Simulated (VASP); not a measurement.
# AlNF in VASP: notebook

One slab, AlNF, is run at these levels: PBE+D3(BJ); tasks: single point.

Everything below comes from runs of VASP 6.6.1. Logs are shortened: lines on timing, memory, paths and dates and some standing lists are left out, and cuts for length are marked.

### 1 The cell of the first run

The cell holds a slab with vacuum, 3 atoms: a = 3.121 Å, b = 3.121 Å, c = 17.000 Å, α = 90.00°, β = 90.00°, γ = 120.00°.

The cell was built by a generator and needn't be a form met in nature.

### 2 Single point, PBE+D3(BJ), collinear spin, typed start

INCAR reads:

```
SYSTEM = AlNF
PREC = Accurate ; ENCUT = 520
EDIFF = 1E-7 ; ISMEAR = 0
SIGMA = 0.05 ; LREAL = .FALSE.
LASPH = .TRUE. ; NELM = 150
ALGO = Fast ; ISIF = 2
LWAVE = .FALSE. ; LCHARG = .FALSE.
ISPIN = 2 ; MAGMOM = 0 0 1
LORBIT = 11 ; LDIPOL = .TRUE.
IDIPOL = 3 ; DIPOL = 0.5 0.5 0.281
GGA = PE ; IVDW = 12
NBANDS = 18
```

KPOINTS reads:

```
Automatic mesh
0
G
  9 9 1
  0 0 0
```

POSCAR reads:

```
AlNF
1.0
    3.1214342925      0.0000000000      0.0000000000
   -1.5607171463      2.7032413935      0.0000000000
    0.0000000000      0.0000000000     17.0000000000
Al N F
1 1 1
Direct
    0.3333333333      0.6666666667      0.2352941176
    0.6666666667      0.3333333333      0.2352941176
    0.4444444444      0.5555555556      0.3723529412
```

Potentials or basis: VASP PAW PBE potentials, release 64 (Al, N, F).

Launch:

```bash
> cat potpaw_PBE.64/Al/POTCAR potpaw_PBE.64/N/POTCAR potpaw_PBE.64/F/POTCAR > POTCAR
> mpirun -np 1 vasp_std > vasp.out
```

OUTCAR:

```text
SYSTEM = AlNF
   PREC = Accurate
   ENCUT = 520
   EDIFF = 1E-7
   ISMEAR = 0
   LREAL = .FALSE.
   LASPH = .TRUE.
   NELM = 150
   ISIF = 2
   ISPIN = 2
   LORBIT = 11
   GGA = PE
   IVDW = 12
 IVDW          = 12

 ion  position               nearest neighbor table
   1  0.333  0.667  0.235-   2 1.80   2 1.80   2 1.80   3 2.41
   2  0.667  0.333  0.235-   1 1.80   1 1.80   1 1.80
   3  0.444  0.556  0.372-   1 2.41

  LATTYP: Found a hexagonal cell.
 ALAT       =     3.1214342925
 C/A-ratio  =     5.4462142743

  Lattice vectors:

 A1 = (   3.1214342925,   0.0000000000,   0.0000000000)
 A2 = (  -1.5607171463,   2.7032413935,   0.0000000000)
 A3 = (   0.0000000000,   0.0000000000,  17.0000000000)

Analysis of symmetry for initial positions (statically):
=====================================================================
 Subroutine PRICEL returns:
 Original cell was already a primitive cell.

 Routine SETGRP: Setting up the symmetry group for a
 hexagonal supercell.

 Subroutine GETGRP returns: Found  2 space group operations
 (whereof  2 operations were pure point group operations)
 out of a pool of 24 trial point group operations.

The static configuration has the point symmetry C_1h.

Analysis of symmetry for dynamics (positions and initial velocities):
=====================================================================
 Subroutine PRICEL returns:
 Original cell was already a primitive cell.

 Routine SETGRP: Setting up the symmetry group for a
 hexagonal supercell.

 Subroutine GETGRP returns: Found  2 space group operations
 (whereof  2 operations were pure point group operations)
 out of a pool of 24 trial point group operations.

The dynamic configuration has the point symmetry C_1h.

Analysis of structural, dynamic, and magnetic symmetry:
=====================================================================
 Subroutine PRICEL returns:
 Original cell was already a primitive cell.

 Routine SETGRP: Setting up the symmetry group for a
 hexagonal supercell.

 Subroutine GETGRP returns: Found  2 space group operations
 (whereof  2 operations were pure point group operations)
 out of a pool of 24 trial point group operations.

The overall configuration has the point symmetry C_1h.

 Subroutine INISYM returns: Found  2 space group operations
 (whereof  2 operations are pure point group operations),
 and found     1 'primitive' translations

----------------------------------------------------------------------------------------

[... 131 lines left out ...]

 dipolmoment           0.000000      0.000000     -0.017307 electrons x Angstroem

 number of electron      15.0000002 magnetization       1.0000279

 dipolmoment           0.000000      0.000000      0.263019 electrons x Angstroem

 Free energy of the ion-electron system (eV)
  ---------------------------------------------------
  ext. energy  EPLUGINS =         0.00000000
  ---------------------------------------------------
  free energy    TOTEN  =       -15.77809361 eV

  energy without entropy =      -15.77808585  energy(sigma->0) =      -15.77808973

 E-fermi :  -5.0059     XC(G=0):  -3.2263

 val. band max:       -5.1071701230   @ k =   0.0000   0.0000   0.0000
 cond. band min:      -4.8996757732   @ k =  -0.2222   0.2222   0.0000
 fundamental gap:      0.2074943498
 Fermi energy:        -5.0058606815

 spin component 1

 k-point     1 :       0.0000    0.0000    0.0000
  band No.  band energies     occupation
      1     -25.5765      1.00000
      2     -19.4999      1.00000
      3      -8.5338      1.00000
      4      -6.9840      1.00000
      5      -6.4813      1.00000
      6      -6.4152      1.00000
[... 481 lines left out ...]
      5      -7.8980      1.00000
      6      -6.6452      1.00000
[... 10 lines left out ...]
     17      10.4945      0.00000
     18      11.1374      0.00000

 [... further k-points ...]

 spin component 2

 k-point     1 :       0.0000    0.0000    0.0000
  band No.  band energies     occupation
      1     -24.3884      1.00000
      2     -19.1312      1.00000
      3      -7.7416      1.00000
      4      -6.3114      1.00000
      5      -6.2898      1.00000
      6      -5.6415      1.00000
[... 481 lines left out ...]
      5      -6.2661      1.00000
      6      -5.9318      1.00000
[... 10 lines left out ...]
     17       9.1265      0.00000
     18      10.6735      0.00000

 [... further k-points ...]

------------------------ aborting loop because EDIFF is reached ----------------------------------------

 vacuum level on the upper side and lower side of the slab       (xc-potential included)         2.686        -2.703

 Edisp (eV)   -0.25925

 E8    (eV) :    -0.0990

  FORCE on cell =-STRESS in cart. coord.  units (eV):
  Direction    XX          YY          ZZ          XY          YZ          ZX
  --------------------------------------------------------------------------------------
  -------------------------------------------------------------------------------------
  Total       1.23307     1.42979    -3.72283     0.17037     0.09580    -0.16593
  in kB      13.77237    15.96965   -41.58114     1.90290     1.07005    -1.85326
  external pressure =       -3.95 kB  Pullay stress =        0.00 kB

 VOLUME and BASIS-vectors are now :
 -----------------------------------------------------------------------------
  energy-cutoff  :      520.00
  volume of cell :      143.45
      direct lattice vectors                 reciprocal lattice vectors
     3.121434293  0.000000000  0.000000000     0.320365546  0.184963134  0.000000000
    -1.560717146  2.703241393  0.000000000     0.000000000  0.369926268  0.000000000
     0.000000000  0.000000000 17.000000000     0.000000000  0.000000000  0.058823529

 POSITION                                       TOTAL-FORCE (eV/Angst)
 -----------------------------------------------------------------------------------
     -0.00000      1.80216      4.00000         0.198996     -0.114890      2.912617
      1.56072      0.90108      4.00000        -0.128809      0.074368     -1.320967
      0.52024      1.50180      6.33000        -0.070187      0.040522     -1.591650
 -----------------------------------------------------------------------------------
    total drift:                                0.000289     -0.000167     -0.000598

  FREE ENERGIE OF THE ION-ELECTRON SYSTEM (eV)
  ---------------------------------------------------
  free  energy   TOTEN  =       -16.0373421894 eV

  energy  without entropy=      -16.0373344231  energy(sigma->0) =      -16.03733831

 vacuum level on the upper side and lower side of the slab         5.217        -0.378

 total charge

# of ion       s       p       d       tot
------------------------------------------
    1        0.383   0.436   0.000   0.819
    2        1.246   2.569   0.000   3.815
    3        1.754   4.101   0.000   5.855
--------------------------------------------------
tot          3.382   7.106   0.000  10.488

 magnetization (x)

# of ion       s       p       d       tot
------------------------------------------
    1       -0.004  -0.003   0.000  -0.007
    2        0.009   0.222   0.000   0.231
    3        0.003   0.570   0.000   0.573
--------------------------------------------------
tot          0.008   0.789   0.000   0.798
```

OSZICAR:

```text
N       E                     dE             d eps       ncg     rms          rms(c)
DAV:   1     0.105184629731E+03    0.10518E+03   -0.55502E+03  1808   0.627E+02
DAV:   2    -0.627873750798E+01   -0.11146E+03   -0.10081E+03  2516   0.162E+02
DAV:   3    -0.185908865022E+02   -0.12312E+02   -0.12110E+02  2050   0.597E+01
[... 21 lines left out ...]
RMM:  25    -0.157780605951E+02   -0.26684E-04   -0.18903E-06  2638   0.664E-03    0.373E-03
RMM:  26    -0.157780732864E+02   -0.12691E-04   -0.10174E-06  2622   0.523E-03    0.122E-03
RMM:  27    -0.157780841453E+02   -0.10859E-04   -0.79293E-07  2594   0.443E-03    0.125E-03
RMM:  28    -0.157780897508E+02   -0.56055E-05   -0.28175E-07  2517   0.260E-03    0.874E-04
RMM:  29    -0.157780936899E+02   -0.39391E-05   -0.17174E-07  2432   0.215E-03    0.355E-04
RMM:  30    -0.157780936117E+02    0.78262E-07   -0.67478E-08  2343   0.163E-03
   1 F= -.16037342E+02 E0= -.16037338E+02  d E =-.776621E-05  mag=     1.0000
```

stdout:

```text
POSCAR found type information on POSCAR AlN F
 POSCAR found :  3 types and       3 ions
 scaLAPACK will be used
 LDA part: xc-table for (Slater+PW92), standard interpolation
 POSCAR, INCAR and KPOINTS ok, starting setup
 FFT: planning ... GRIDC
 FFT: planning ... GRID_SOFT
 FFT: planning ... GRID
 WAVECAR not read
 entering main loop
```

Run time: 3.4 min. Hardware: 1 thread of AMD EPYC 9R14 (Zen 4), shared host; peak memory 0.34 GiB.

Results:

```yaml
Free_energy: -16.0373 eV
Largest_force: 2.922 eV/Å
Band_gap_on_the_k_mesh: 0.21 eV, indirect (least direct gap 0.28 eV)
Net_moment: 1.00 μB per cell
Site_moments: Al -0.01; N +0.23; F +0.57 μB
Valence_electrons_inside_the_program's_atomic_spheres: Al 0.82; N 3.81; F 5.86
Dispersion_energy_per_atom: -0.086 eV
```

Forces in eV/Å, atoms in the order of the input:
```
Al   0.199 -0.115  2.913
N   -0.129  0.074 -1.321
F   -0.070  0.041 -1.592
```

Levels at points of the mesh, in eV from the valence-band top:
Spin up:
```
           k point  band 5  band 6  band 7  band 8  band 9  band 10  band 11  band 12
(0.00, 0.00, 0.00)   -1.37   -1.31   -1.08   -0.54    3.18     5.02     6.55     8.41
```
Spin down:
```tsv
k point	band 4	band 5	band 6	band 7	band 8	band 9	band 10	band 11
(0.00, 0.00, 0.00)	-1.20	-1.18	-0.53	0.00	0.37	3.44	5.10	6.65
```

### 3 Single point, PBE+D3(BJ), collinear spin, typed start

INCAR reads:

```
ALGO     = Normal         # electronic algorithm
DIPOL    = 0.5 0.5 0.273
EDIFF    = 1E-6           # SCF threshold, eV
ENCUT    = 520            # plane-wave cutoff, eV
GGA      = PE             # functional
IDIPOL   = 3            
ISIF     = 2              # what is computed and relaxed
ISMEAR   = 0              # smearing method
ISPIN    = 2              # spin polarisation
IVDW     = 12             # dispersion correction
LASPH    = T              # aspherical terms in the spheres
LCHARG   = F              # write CHGCAR
LDIPOL   = T            
LORBIT   = 11             # projections on sites
LREAL    = F              # projectors in reciprocal space
LWAVE    = F              # write WAVECAR
MAGMOM   = 0 0 1          # initial moments
NBANDS   = 18             # bands
NELM     = 150            # most SCF steps
PREC     = Accurate       # precision mode
SIGMA    = 0.05           # smearing width, eV
```

KPOINTS reads:

```
k-points
0
Gamma
  9 9 1
```

Edit POSCAR of step 2 so:

```diff
@@ -10,2 +10,2 @@
     0.6666666667      0.3333333333      0.2352941176
-    0.4444444444      0.5555555556      0.3723529412
+    1.1111111111     -0.1111111111      0.3488235294
```

Potentials or basis: VASP PAW PBE potentials, release 64 (Al, N, F).

Launch:

```bash
> cat potpaw_PBE.64/Al/POTCAR potpaw_PBE.64/N/POTCAR potpaw_PBE.64/F/POTCAR > POTCAR
> mpirun -np 1 vasp_std > vasp.out
```

Wall time 2.6 min (1 thread of AMD EPYC 9R14 (Zen 4), shared host); peak memory 0.33 GiB.

Results (log left out):

```yaml
Free_energy: -16.2987 eV
Largest_force: 3.611 eV/Å
Band_gap_on_the_k_mesh: none (metal or under the smearing width)
Net_moment: 1.00 μB per cell
Site_moments: Al -0.01; N +0.33; F +0.46 μB
Valence_electrons_inside_the_program's_atomic_spheres: Al 0.81; N 3.80; F 5.91
Dispersion_energy_per_atom: -0.087 eV
```

Forces on the atoms (eV/Å):
```
Al  -0.424  0.245  3.578
N   -0.019  0.011 -2.282
F    0.444 -0.256 -1.296
```

Levels at points of the mesh, in eV from the Fermi level:
Spin up:
```
           k point  band 4  band 5  band 6  band 7  band 8  band 9  band 10  band 11  band 12  band 13
(0.00, 0.00, 0.00)   -2.00   -1.73   -1.32   -0.97   -0.78    2.95     4.74     6.30     8.16     9.33
```
Spin down:
| k point | band 4 | band 5 | band 6 | band 7 | band 8 | band 9 | band 10 | band 11 |
| --- | --- | --- | --- | --- | --- | --- | --- | --- |
| (0.00, 0.00, 0.00) | -1.54 | -1.44 | -0.46 | -0.28 | 0.12 | 3.31 | 4.86 | 6.41 |

### 4 Single point, PBE+D3(BJ), collinear spin, typed start

INCAR reads:

```
ALGO = Normal
DIPOL = 0.5 0.5 0.305
EDIFF = 1E-6
ENCUT = 520
GGA = PE
IDIPOL = 3
ISIF = 2
ISMEAR = 0
ISPIN = 2
IVDW = 12
LASPH = True
LCHARG = False
LDIPOL = True
LORBIT = 11
LREAL = False
LWAVE = False
MAGMOM = 0 0 1
NBANDS = 18
NELM = 150
PREC = Accurate
SIGMA = 0.05
```

KPOINTS is that of step 3.

Edit POSCAR of step 3 so:

```diff
@@ -10,2 +10,2 @@
     0.6666666667      0.3333333333      0.2352941176
-    1.1111111111     -0.1111111111      0.3488235294
+    0.8888888889      0.1111111111      0.4429411765
```

Launch:

```bash
> cat potpaw_PBE.64/Al/POTCAR potpaw_PBE.64/N/POTCAR potpaw_PBE.64/F/POTCAR > POTCAR
> mpirun -np 1 vasp_std > vasp.out
```

Run time: 4 min. Hardware: 1 thread of AMD EPYC 9R14 (Zen 4), shared host; peak memory 0.34 GiB.

It converged, with:

- Free energy: -15.1745 eV
- Largest force: 0.727 eV/Å
- Band gap on the k mesh: none (metal or under the smearing width)
- Net moment: 1.00 μB per cell
- Site moments: Al -0.00; N +0.09; F +0.77 μB
- Valence electrons inside the program's atomic spheres: Al 0.83; N 3.83; F 5.79
- Dispersion energy per atom: -0.077 eV

Forces on the atoms (eV/Å):
```
Al   0.002 -0.001  0.727
N   -0.003  0.002 -0.517
F    0.001  0.000 -0.210
```

Levels at points of the mesh, in eV from the Fermi level:
Spin up:
```
           k point  band 5  band 6  band 7  band 8  band 9  band 10  band 11  band 12
(0.00, 0.00, 0.00)   -1.54   -1.24   -0.83   -0.83    3.35     5.41     6.89     8.30
```
Spin down:
```
           k point  band 3  band 4  band 5  band 6  band 7  band 8  band 9  band 10  band 11  band 12
(0.00, 0.00, 0.00)   -2.08   -0.76   -0.76   -0.62    0.28    0.37    3.41     5.46     7.01     8.44
```

### 5 Summary

| cell | gap on the mesh (eV) | moment (μB) | largest force (eV/Å) |
| --- | --- | --- | --- |
| F at 1/9 of the long diagonal of the hexagonal surface cell, 2.33 Å above the top plane | 0.21 | 1.00 | 2.92 |
| F at 7/9 of the long diagonal of the hexagonal surface cell, 1.93 Å above the top plane | none | 1.00 | 3.61 |
| F at 5/9 of the long diagonal of the hexagonal surface cell, 3.53 Å above the top plane | none | 1.00 | 0.73 |

Alike in all rows: task single point; level PBE+D3(BJ); potentials or basis VASP PAW PBE potentials, release 64 (Al, N, F); spin collinear, typed start; k mesh 9 × 9 × 1; cutoff (eV) 520; smearing gaussian 0.05 eV.

Absolute energies hang on the potentials; compare differences alone.
